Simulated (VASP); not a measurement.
Level of theory: modified Becke-Johnson potential (mBJ), VASP's PBE PAW potentials (set 64) (plane waves; VASP).

Input for VASP

### POSCAR
```
C
1.0
  3.6273661725   0.0000000000   0.0000000000
  0.0000000000   2.5654707261   0.0000000000
  0.0000000000   0.0000000000   2.5065800946
C
4
Cart
  3.6267550418   0.0000000000   0.0000000000
  0.9074526738   0.0000000000   1.2532900473
  1.8130719556   1.2827353631   1.2532900473
  2.7211357600   1.2827353631   0.0000000000
```

### INCAR
```
ALGO = Normal
EDIFF = 1E-6
ENCUT = 520
ISIF = 0
ISMEAR = 0
LASPH = T
LCHARG = F
LMIXTAU = T
LORBIT = 11
LREAL = F
LWAVE = F
METAGGA = MBJ
NELM = 200
PREC = Accurate
SIGMA = 0.05
SYSTEM = C
```

**KPOINTS**
```
Automatic mesh
0
Gamma
6 9 9
0 0 0
```

### KPOINTS_OPT
```
k-points along high-symmetry lines
15
Line-mode
Reciprocal
  0.000000   0.000000   0.000000 ! GAMMA
  0.500000   0.500000   0.000000 ! S

  0.000000   0.000000   0.000000 ! GAMMA
  0.000000   0.000000   0.500000 ! Z

  0.000000   0.000000   0.000000 ! GAMMA
  0.500000   0.000000   0.000000 ! X

  0.000000   0.000000   0.000000 ! GAMMA
  0.000000   0.500000   0.000000 ! Y

  0.000000   0.000000   0.000000 ! GAMMA
  0.500000   0.000000   0.500000 ! U

  0.000000   0.000000   0.000000 ! GAMMA
  0.000000   0.500000   0.500000 ! T

  0.500000   0.500000   0.000000 ! S
  0.500000   0.500000   0.500000 ! R

  0.000000   0.000000   0.500000 ! Z
  0.500000   0.500000   0.500000 ! R
```

POTCAR, in this order: C (PBE.64 set). Program: vasp_std. Read from the step before: WAVECAR.

What VASP printed:

**OSZICAR**
```
       N       E                     dE             d eps       ncg     rms          rms(c)
DAV:   1    -0.459153746470E+01   -0.45915E+01   -0.20365E+00  2400   0.161E+01    0.107E+00
DAV:   2    -0.515644519084E+01   -0.56491E+00   -0.42118E+00  2408   0.246E+01    0.387E+00
DAV:   3    -0.551818333968E+01   -0.36174E+00   -0.90424E-02  3032   0.308E+00    0.452E+00
DAV:   4    -0.447748373032E+01    0.10407E+01   -0.76865E-02  2448   0.294E+00    0.312E+00
DAV:   5    -0.349972468786E+01    0.97776E+00   -0.50973E-02  2620   0.195E+00    0.112E+00
DAV:   6    -0.306717555913E+01    0.43255E+00   -0.10039E-02  2780   0.117E+00    0.462E-01
DAV:   7    -0.273010044004E+01    0.33708E+00   -0.62394E-03  2568   0.868E-01    0.176E-01
DAV:   8    -0.256597811098E+01    0.16412E+00   -0.50460E-03  2568   0.788E-01    0.110E-01
DAV:   9    -0.261139252072E+01   -0.45414E-01   -0.84045E-04  2888   0.386E-01    0.114E-01
DAV:  10    -0.260366530666E+01    0.77272E-02   -0.88834E-05  2696   0.120E-01    0.874E-02
DAV:  11    -0.257961895940E+01    0.24046E-01   -0.10516E-04  2732   0.870E-02    0.109E-02
DAV:  12    -0.257794084012E+01    0.16781E-02   -0.13479E-05  2956   0.462E-02    0.116E-02
DAV:  13    -0.257714860199E+01    0.79224E-03   -0.36201E-07  1604   0.915E-03    0.915E-03
DAV:  14    -0.257674234766E+01    0.40625E-03   -0.67533E-07  1468   0.959E-03    0.283E-03
DAV:  15    -0.257723773977E+01   -0.49539E-03   -0.17638E-07  1392   0.485E-03    0.825E-04
DAV:  16    -0.257786316286E+01   -0.62542E-03   -0.34498E-08  1364   0.216E-03    0.520E-04
DAV:  17    -0.257815459244E+01   -0.29143E-03   -0.81042E-09  1336   0.110E-03    0.402E-04
DAV:  18    -0.257843476059E+01   -0.28017E-03   -0.52997E-09  1336   0.829E-04    0.129E-04
DAV:  19    -0.257841733387E+01    0.17427E-04   -0.27230E-09  1332   0.636E-04    0.187E-04
DAV:  20    -0.257846850395E+01   -0.51170E-04   -0.20964E-10  1316   0.153E-04    0.596E-05
DAV:  21    -0.257845959183E+01    0.89121E-05   -0.92737E-11  1316   0.105E-04    0.635E-05
DAV:  22    -0.257849523217E+01   -0.35640E-04   -0.77296E-11  1292   0.897E-05    0.262E-05
DAV:  23    -0.257848492529E+01    0.10307E-04   -0.49894E-11  1296   0.765E-05    0.366E-06
DAV:  24    -0.257848384812E+01    0.10772E-05   -0.47028E-12  1284   0.216E-05    0.197E-06
DAV:  25    -0.257848533753E+01   -0.14894E-05   -0.12204E-12  1284   0.650E-06    0.176E-06
DAV:  26    -0.257848588809E+01   -0.55056E-06   -0.95189E-14  1280   0.597E-06
   1 F= -.25784859E+01 E0= -.25784859E+01  d E =-.535999E-12
       N       E                     dE             ncg
       N       E                     dE             ncg
```

### OUTCAR
```
------------------------ aborting loop because EDIFF is reached ----------------------------------------
  volume of cell :       23.33
      direct lattice vectors                 reciprocal lattice vectors
     3.627366172  0.000000000  0.000000000     0.275682121  0.000000000  0.000000000
     0.000000000  2.565470726  0.000000000     0.000000000  0.389792014  0.000000000
     0.000000000  0.000000000  2.506580095     0.000000000  0.000000000  0.398949949
 POSITION                                       TOTAL-FORCE (eV/Angst)
 -----------------------------------------------------------------------------------
      3.62676      0.00000      0.00000         0.246322      0.000000      0.000000
      0.90745      0.00000      1.25329        -0.246322     -0.000000      0.000000
      1.81307      1.28274      1.25329         0.246322      0.000000      0.000000
      2.72114      1.28274      0.00000        -0.246322     -0.000000      0.000000
 -----------------------------------------------------------------------------------
    total drift:                                0.000000      0.000000     -0.000000
  FREE ENERGIE OF THE ION-ELECTRON SYSTEM (eV)
  ---------------------------------------------------
  free  energy   TOTEN  =        -2.5784858881 eV

  energy  without entropy=       -2.5784858881  energy(sigma->0) =       -2.57848589

     CMBJ =    1.0000

     CMBJA=   -0.0120

     CMBJB=    1.0230

     CMBJE=    0.5000

    CMBJ =    1.2738

 total charge

# of ion       s       p       d       tot
------------------------------------------
    1        0.864   1.701   0.000   2.565
    2        0.864   1.701   0.000   2.565
    3        0.864   1.701   0.000   2.565
    4        0.864   1.701   0.000   2.565
--------------------------------------------------
tot          3.455   6.806   0.000  10.261
```
(Selected blocks of OUTCAR.)

### OUTCAR
```
 val. band max:        9.1480623267   @ k =   0.0000   0.0000   0.0000

 cond. band min:      13.9009250752   @ k =   0.0000   0.3333   0.3333


 Fermi energy:         9.3631229153

 k-point     1 :       0.0000    0.0000    0.0000
  band No.  band energies     occupation
      1     -12.3027      2.00000
      2      -4.0200      2.00000
      3      -3.7317      2.00000
      4       2.9871      2.00000
      5       3.4397      2.00000
      6       8.9246      2.00000
      7       9.0991      2.00000
      8       9.1481      2.00000
      9      14.3405      0.00000
     10      15.2184      0.00000
     11      15.2322      0.00000
     12      15.6579      0.00000

 k-point     2 :       0.1667    0.0000    0.0000
  band No.  band energies     occupation
      1     -12.0543      2.00000
      2      -6.3215      2.00000
      3      -1.1895      2.00000
      4       3.2309      2.00000
      5       3.6754      2.00000
      6       8.2366      2.00000
      7       8.2732      2.00000
      8       8.3957      2.00000
      9      14.1247      0.00000
     10      15.4553      0.00000
     11      16.0280      0.00000
     12      16.3640      0.00000

 k-point     3 :       0.3333    0.0000    0.0000
  band No.  band energies     occupation
      1     -11.3131      2.00000
      2      -8.4135      2.00000
      3       1.5792      2.00000
      4       3.9523      2.00000
      5       4.3719      2.00000
      6       6.5731      2.00000
      7       6.6279      2.00000
      8       6.9189      2.00000
      9      14.1191      0.00000
     10      14.9663      0.00000
     11      17.7908      0.00000
     12      18.7582      0.00000

 k-point     4 :       0.5000    0.0000    0.0000
  band No.  band energies     occupation
      1     -10.0914      2.00000
      2     -10.0914      2.00000
      3       4.2424      2.00000
      4       4.2424      2.00000
      5       5.1148      2.00000
      6       5.1148      2.00000
...
```

mBJ is a potential without an energy functional, so only the levels count.

The compound is C in the diamond structure. This cell is a film held at an in-plane strain of +2 % and +2 %.
